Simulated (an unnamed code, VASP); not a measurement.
**CO (CO/Mo(110)) in two plane-wave programs**

Aim: how closely do two programs agree when they are given the same cell, functional and k mesh? The cell is taken from a series of runs on this material, whose earlier steps may have relaxed, scaled, displaced or heated it; both programs get it as it stands.

Method: plane waves, with VASP 6.6.1 beside it; RPBE, in the unnamed code.

## (1) The starting structure

The cell holds 2 atoms: 1 C and 1 O. Cell: a = 5.456 Å, b = 5.456 Å, c = 27.499 Å, α = 90.0°, β = 90.0°, γ = 70.5°. Vacuum lies along c.

## (2) the unnamed code: single point, RPBE

The unnamed code runs on its default PAW (the set named soft_2) files.

With cell and atoms fixed, the geometry can't cause a difference; cores, projectors, grids and the points listed under the comparison can.

Contents of input.yaml:

```yaml
crystal:
  lattice:
    - [4.4547727214, -3.15, 0.0]
    - [4.4547727214, 3.15, 0.0]
    - [0.0, 0.0, 27.4993094706]
  atoms:
    - { symbol: C, position: [0.0, 0.0, 0.6242835828], spin: 1.0 }
    - { symbol: O, position: [0.0, 0.0, 0.6681844268] }
magnetization:
  spin_polarized: true
kpoints:
  mp_grid: { grid: [6, 6, 1] }
hamiltonian:
  xc: rpbe
scf:
  occupations: { method: fermi_dirac, width: 0.1 }
  convergence: { dr2_threshold: 1.0e-08 }
efield:
  axis: 3
  dipole_correction: true
  ramp_position: 0.97
  ramp_width: 0.06
output:
  write_potential: true
  write_density: true
  volumetric_format: npy
```

Command:

```sh
$ dft run input.yaml --threads 4 --pin off --max-ram 6144MiB --backend cpu --events-out ev --progress --plain --runs-dir out
```

Numbers of over 12 decimals in the logs are rounded to 6 here.

Log:

```text
Engine: dft, x86_64-unknown-linux-gnu
Pseudopotentials: kind: paw
Pseudopotential: C, paw, valence charge 4, recommended cutoff 420 eV (normal), C.paw
Pseudopotential: O, paw, valence charge 6, recommended cutoff 420 eV (normal), O.paw
Functional definition: RPBE
  parameter kappa = 0.804
  parameter beta = 0.066725
  exchange = rpbe_x(kappa = kappa, mu = beta*pi^2/3)
  correlation = pbe_c(beta = beta)
Crystal: 2 atoms, lattice volume = 771.770 Å³
Basis set: ecut = 420 eV, 15107 PW (Γ)
Bands: 10, of which v1, the nominal top of the filled ones, is band 5 counted from 1 (4 counted from 0)
Symmetry: 4 space group operations
k-points: 13 of 36
Non-local potential: C, projectors of the file, l = 0: 2, l = 1: 2, l = 2: 1
Non-local potential: O, projectors of the file, l = 0: 2, l = 1: 2, l = 2: 1
PAW form: soft (Blöchl's): semilocal exchange-correlation on the pseudo side does not see the compensation charge
PAW frozen core: C, regenerated for the run's functional, and the local potential with it (the file was generated under x = pbe(κ = 0.804, μ = 0.219515), c = pbe(β = 0.066725))
PAW frozen core: O, regenerated for the run's functional, and the local potential with it (the file was generated under x = pbe(κ = 0.804, μ = 0.219515), c = pbe(β = 0.066725))
PAW one-centre angular grid: C, 110 points (default); XC on 64 Gauss nodes
PAW one-centre angular grid: O, 110 points (default); XC on 64 Gauss nodes
Initial density: superposition of atomic densities (neutral atoms: chi_scale 0, normalization atom)
Starting moments: Σ|m| = 1 μB on 1 of 2 sites
Initial wavefunctions: pseudopotential atomic-orbital guess
Functional: x = rpbe, c = pbe(β = 0.066725)
SCF iter   1: F=—  HF=-820.211023 eV  |F-HF|=—  |Δ(HF+E_count)|=         —  Δρ=1.28e-2 (↑1.08e-2 ↓1.28e-2)  dr2=2.32e0  dr2_m=2.74e-1  M=0.000 μB ∫|m|=0.236 μB  β_m=0.30  ethr=3.10e-3  p=-0.000 e·Å  D=-1.13e-7 V/Å  ΔV_dip=0.00 eV  dr2_dipole=7.19e-3  V_vac-E_F(+/−)=7.03/7.03 eV  ⟨swp⟩=5.7  Hψ=1876  notcnv=0
efield: sawtooth ramp at fractional position 0.9700 (set: `efield.ramp_position`, or a place that a band, a saddle search or an elastic batch's reference lends), width 0.0600; the density the first Hamiltonian is built on has a dipole p = -0.000 e·Å; the dipole correction subtracts the counter field D = -1.13e-7 V/Å, which shifts the + side's vacuum level by +0.00 eV against the − side's; the planar-averaged density in the ramp window peaks in size at 3.4e-7 e/Å³
preconditioner: auto → Resta (q_TF=auto, 1.322 Å⁻¹)  ε∞=1.1  [insulator: Δε(μ)=5.597 eV  Ē_g=11.675 eV  σ=0.100 eV  W_gap=1.00  n_scr=30 (ndim 8)  ℏωp=3.8 eV  f_vac=0.872  D(μ)=0.00/eV (n_scr^D=0)  ε∞_Penn≈1.1  vacuum switching on, ρ_ref=9.9e-3 e/Å³]
spin=Collinear: Resta preconditioning applied to the charge; magnetization (m = ρ↑ − ρ↓) channel mixes plain (no charge-response kernel on spin).
SCF iter   2: F=—  HF=-819.885949 eV  |F-HF|=—  |Δ(HF+E_count)|=   3.25e-1  Δρ=8.28e-3 (↑6.12e-3 ↓8.28e-3)  dr2=6.08e-1  dr2_m=1.36e-1  M=0.000 μB ∫|m|=0.237 μB  β_m=0.30  ethr=3.10e-3  p=-0.072 e·Å  D=-1.68e-2 V/Å  ΔV_dip=0.46 eV  dr2_dipole=6.06e-3  V_vac-E_F(+/−)=6.93/6.46 eV  ⟨swp⟩=3.0  Hψ=761  notcnv=0  defer=10  κ⁻¹=1.0e0(r=1)
SCF iter   3: F=—  HF=-819.849520 eV  |F-HF|=—  |Δ(HF+E_count)|=   3.64e-2  Δρ=5.30e-3 (↑4.50e-3 ↓5.30e-3)  dr2=1.91e-1  dr2_m=7.35e-2  M=0.000 μB ∫|m|=0.182 μB  β_m=0.30  ethr=3.10e-3  p=-0.018 e·Å  D=-4.28e-3 V/Å  ΔV_dip=0.12 eV  dr2_dipole=4.97e-7  V_vac-E_F(+/−)=6.46/6.34 eV  ⟨swp⟩=3.0  Hψ=639  notcnv=0  defer=8  κ⁻¹=3.8e-2(r=2)
SCF iter   4: F=—  HF=-819.839064 eV  |F-HF|=—  |Δ(HF+E_count)|=   1.05e-2  Δρ=2.73e-3 (↑2.73e-3 ↓2.42e-3)  dr2=1.26e-2  dr2_m=3.84e-2  M=0.000 μB ∫|m|=0.153 μB  β_m=0.30  ethr=1.91e-3  p=-0.004 e·Å  D=-8.42e-4 V/Å  ΔV_dip=0.02 eV  dr2_dipole=1.74e-7  V_vac-E_F(+/−)=6.04/6.02 eV  ⟨swp⟩=3.0  Hψ=449  notcnv=0  defer=10  κ⁻¹=9.2e-4(r=3)
SCF iter   5: F=—  HF=-819.854964 eV  |F-HF|=—  |Δ(HF+E_count)|=   1.59e-2  Δρ=1.76e-3 (↑1.76e-3 ↓1.73e-3)  dr2=1.17e-3  dr2_m=2.12e-2  M=0.000 μB ∫|m|=0.126 μB  β_m=0.30  ethr=1.26e-4  p=-0.005 e·Å  D=-1.21e-3 V/Å  ΔV_dip=0.03 eV  dr2_dipole=6.28e-6  V_vac-E_F(+/−)=6.16/6.12 eV  ⟨swp⟩=2.5  Hψ=402  notcnv=0  defer=11  κ⁻¹=4.1e-5(r=4)
SCF iter   6: F=—  HF=-819.864870 eV  |F-HF|=—  |Δ(HF+E_count)|=   9.91e-3  Δρ=1.33e-3 (↑1.33e-3 ↓1.32e-3)  dr2=6.05e-5  dr2_m=1.23e-2  M=0.000 μB ∫|m|=0.104 μB  β_m=0.30  ethr=1.17e-5  p=-0.006 e·Å  D=-1.36e-3 V/Å  ΔV_dip=0.04 eV  dr2_dipole=7.96e-8  V_vac-E_F(+/−)=6.15/6.11 eV  ⟨swp⟩=2.0  Hψ=369  notcnv=0  defer=11  κ⁻¹=2.7e-6(r=5)
SCF iter   7: F=—  HF=-819.870751 eV  |F-HF|=—  |Δ(HF+E_count)|=   5.88e-3  Δρ=1.03e-3 (↑1.02e-3 ↓1.03e-3)  dr2=2.95e-6  dr2_m=7.42e-3  M=0.000 μB ∫|m|=0.087 μB  β_m=0.30  ethr=6.05e-7  p=-0.006 e·Å  D=-1.39e-3 V/Å  ΔV_dip=0.04 eV  dr2_dipole=1.75e-8  V_vac-E_F(+/−)=6.15/6.11 eV  ⟨swp⟩=3.0  Hψ=429  notcnv=0  defer=11
Mixer restart at iter 7: flushing history
spin-set hold released at iteration 7 (site moments contracting): the magnetisation degrees of freedom join the quasi-Newton model from the next iteration; the mixer history was flushed
SCF iter   8: F=—  HF=-819.874259 eV  |F-HF|=—  |Δ(HF+E_count)|=   3.51e-3  Δρ=8.09e-4 (↑8.09e-4 ↓8.08e-4)  dr2=8.33e-7  dr2_m=4.63e-3  M=0.000 μB ∫|m|=0.072 μB  β_m=0.59  ethr=2.95e-8  p=-0.006 e·Å  D=-1.36e-3 V/Å  ΔV_dip=0.04 eV  dr2_dipole=1.46e-9  V_vac-E_F(+/−)=6.15/6.11 eV  ⟨swp⟩=3.0  Hψ=518  notcnv=0  defer=14
density mixer auto → msr1: gapped (density of states about μ 0.00 of a free-electron gas's, 30 screened modes)
SCF iter   9: F=—  HF=-819.879895 eV  |F-HF|=—  |Δ(HF+E_count)|=   5.64e-3  Δρ=2.65e-4 (↑1.85e-4 ↓2.65e-4)  dr2=5.66e-5  dr2_m=3.58e-4  M=0.000 μB ∫|m|=0.020 μB  β_m=0.82  ethr=8.33e-9  p=-0.006 e·Å  D=-1.52e-3 V/Å  ΔV_dip=0.04 eV  dr2_dipole=8.10e-7  V_vac-E_F(+/−)=6.15/6.11 eV  ⟨swp⟩=4.0  Hψ=697  notcnv=0  defer=11
SCF iter  10: F=—  HF=-819.880697 eV  |F-HF|=—  |Δ(HF+E_count)|=   8.03e-4  Δρ=3.05e-4 (↑3.05e-4 ↓2.42e-4)  dr2=2.57e-3  dr2_m=8.83e-6  M=0.000 μB ∫|m|=0.003 μB  β_m=0.53  ethr=8.33e-9  p=-0.002 e·Å  D=-5.61e-4 V/Å  ΔV_dip=0.02 eV  dr2_dipole=3.64e-5  V_vac-E_F(+/−)=6.13/6.12 eV  ⟨swp⟩=4.0  Hψ=676  notcnv=0  defer=12  recentre
SCF iter  11: F=—  HF=-819.880221 eV  |F-HF|=—  |Δ(HF+E_count)|=   4.76e-4  Δρ=1.34e-5 (↑1.20e-5 ↓1.34e-5)  dr2=5.04e-7  dr2_m=1.06e-6  M=0.000 μB ∫|m|=0.001 μB  β_m=0.68  ethr=8.33e-9  p=-0.006 e·Å  D=-1.42e-3 V/Å  ΔV_dip=0.04 eV  dr2_dipole=9.36e-9  V_vac-E_F(+/−)=6.15/6.11 eV  ⟨swp⟩=3.5  Hψ=551  notcnv=0  defer=12
SCF iter  12: F=—  HF=-819.880222 eV  |F-HF|=—  |Δ(HF+E_count)|=   1.26e-6  Δρ=4.93e-6 (↑4.92e-6 ↓4.93e-6)  dr2=1.80e-10  dr2_m=1.72e-7  M=0.000 μB ∫|m|=0.000 μB  β_m=0.84  ethr=1.00e-10  p=-0.006 e·Å  D=-1.40e-3 V/Å  ΔV_dip=0.04 eV  dr2_dipole=2.15e-12  V_vac-E_F(+/−)=6.15/6.11 eV  ⟨swp⟩=8.7  Hψ=1676  notcnv=0
iter 13 did not close the SCF: its close was put off for a magnetic moment that had not settled (scf_convergence_deferred on its scf_iter line)
SCF iter  13: F=-819.880223 eV  HF=-819.880223 eV  |F-HF|=1.85e-10  |Δ(HF+E_count)|=   3.11e-7  Δρ=4.39e-7 (↑4.39e-7 ↓2.04e-7)  dr2=9.35e-10  dr2_m=5.29e-10  M=0.000 μB ∫|m|=0.000 μB  β_m=0.80  ethr=1.80e-12  p=-0.006 e·Å  D=-1.40e-3 V/Å  ΔV_dip=0.04 eV  dr2_dipole=5.92e-12  V_vac-E_F(+/−)=6.15/6.11 eV  ⟨swp⟩=5.8  Hψ=1241  notcnv=0
iter 14 did not close the SCF: its close was put off for a magnetic moment that had not settled (scf_convergence_deferred on its scf_iter line)
SCF iter  14: F=-819.880223 eV  HF=-819.880223 eV  |F-HF|=4.76e-11  |Δ(HF+E_count)|=  1.87e-10  Δρ=9.35e-8 (↑8.12e-8 ↓9.35e-8)  dr2=1.41e-11  dr2_m=4.98e-11  M=0.000 μB ∫|m|=0.000 μB  β_m=0.89  ethr=1.80e-12  p=-0.006 e·Å  D=-1.40e-3 V/Å  ΔV_dip=0.04 eV  dr2_dipole=2.82e-14  V_vac-E_F(+/−)=6.15/6.11 eV  ⟨swp⟩=1.0  Hψ=741  notcnv=0
SCF iter  15: F=-819.880223 eV  HF=-819.880223 eV  |F-HF|=4.77e-12  |Δ(HF+E_count)|=  6.98e-11  Δρ=2.17e-8 (↑1.57e-8 ↓2.17e-8)  dr2=8.37e-12  dr2_m=7.19e-13  M=0.000 μB ∫|m|=0.000 μB  ethr=1.00e-12  p=-0.006 e·Å  D=-1.40e-3 V/Å  ΔV_dip=0.04 eV  dr2_dipole=3.78e-16  V_vac-E_F(+/−)=6.15/6.11 eV  ⟨swp⟩=1.0  Hψ=702  notcnv=0
SCF 1 converged in 15 iterations: F = -819.880223 eV  dr2 = 8.37e-12
  greatest PAW one-centre occupation: 0.891 electrons in one spin orbital (limit 2), on the O atom at site 1 (counted from 0), in its partial waves of l = 0
WARN: the starting moments were not kept: the SCF closed with an absolute magnetisation of 8.9e-7 μB, where they sum to 1 μB in size (1 site). That is at most 0.1 of that sum. Measured as dr2_m measures the in/out step, that magnetisation stands 2.7e-13 eV from none, at or under the dr2_threshold of 1.0e-8 eV: it is no larger than a step whose dr2_m would equal this threshold. The system may hold no moment; this SCF  [...]
WARN: The output density's exchange-correlation potential varies sharply where the density is thin. Do not read a vacuum level from v_tot or v_xc, or from such a field of the output density. On a cell that repeats whose density bears no net charge and no dipole along the vacuum's axis use v_es (v_loc + v_h of the components); under efield.dipole_correction with no amplitude use v_es + v_field, which holds any externa [...]
SCF converged after 15 iterations
Magnetization: 0.0000 μB (5.0000 up, 5.0000 down)
Absolute magnetization: 0.0000 μB (∫|ρ↑−ρ↓|, with the PAW one-centre terms)
Spin contamination: 0.0000 ħ² per cell (⟨S²⟩ above its minimum at these occupations)
Per-site moments (μB) at R_I (Å): [(9.878932894700165e-8, 0.497988), (-1.3690504672776563e-7, 0.497988)]
Free energy (F): -819.880223 eV
Harris-Foulkes:  -819.880223 eV  (|F-HF|=4.77e-12)
Internal energy: -819.880223 eV  (E = F + TS)
E sigma→0 (E₀):  -819.880223 eV
Fermi energy:    -5.826975 eV
Dipole field:    D = -0.001398 V/Å  (p = -0.005962 e·Å, saw-weighted, corrected)
Work function:   Φ+ = 6.1493 eV   Φ− = 6.1109 eV
Levels:          The Fermi level and band energies are counted from a zero that moves with the ramp; work functions are not
--- Per-component energies (eV) ---
  E_band       = -146.289377
  E_kinetic    = 248.853028
  E_local      = -2217.143708  (includes V_loc(G=0)·N_el)
  E_nonlocal   = 75.161839
  E_hartree    = 966.439824
  E_xc         = -117.466532
  E_vxc        = -146.842719  (∫ρ·V_xc dr)
  E_paw        = -258.067494  (= ΣΔE_a)
  E_vpaw       = -39.257616  (= ΣTr[D̂ρ^β])
  E_aug_tail   = 0.002339  (compensation charges beyond the density's cutoff)
  E_efield     = 0.000004  (sawtooth field / dipole correction)
  E_vefield    = 0.057910  (∫n·V_field dr)
  E_ewald      = 482.376193
  E_core_change = -0.035716  (= ΣΔE_core)
  E_smearing   = -0.000000  (= −TS)
  E_closure    = -0.000000  (closes the sum)
  Σ components = -819.880223   (vs F -819.880223, Δ=0.00e0)
--- Band table (eV; the first three rows and the last of 26) ---
  k-point 0 ↑: bands = ["-28.1147", "-14.0212", "-10.9771", "-10.9723", "-9.0631", "-2.4434", "-2.4161", "-0.7466", "0.0007", "0.2971"]
  k-point 1 ↑: bands = ["-28.1146", "-14.0207", "-10.9807", "-10.9741", "-9.0569", "-2.4911", "-2.4279", "-0.5737", "0.1665", "0.4560"]
  k-point 2 ↑: bands = ["-28.1145", "-14.0198", "-10.9912", "-10.9749", "-9.0447", "-2.5910", "-2.4343", "-0.0960", "0.6481", "0.9304"]
  k-point 12 ↓: bands = ["-28.1143", "-14.0180", "-10.9982", "-10.9877", "-9.0242", "-2.6305", "-2.5201", "0.9034", "1.1487", "1.8132"]
```

Elapsed: 6.7 s, on 4 threads of Intel Xeon 6975P-C (Granite Rapids), shared host; peak memory 1 GiB.

(Part 1 of 2 ends here.)

[Lines on the potential files, build, host, timing and source positions are cut from VASP's logs without a mark.]

[Logs are printed without paths, hosts, clocks, repeated set-up lines and the standing remarks that a program may print on its own settings, such as how far it seeks lower states.]

[Hosts, paths, dates, database ids (printed as entryN), source tags and the programs' standing remarks are cut or masked in the printed files.]

[VASP runs that did not converge can be left out without a line of their own.]
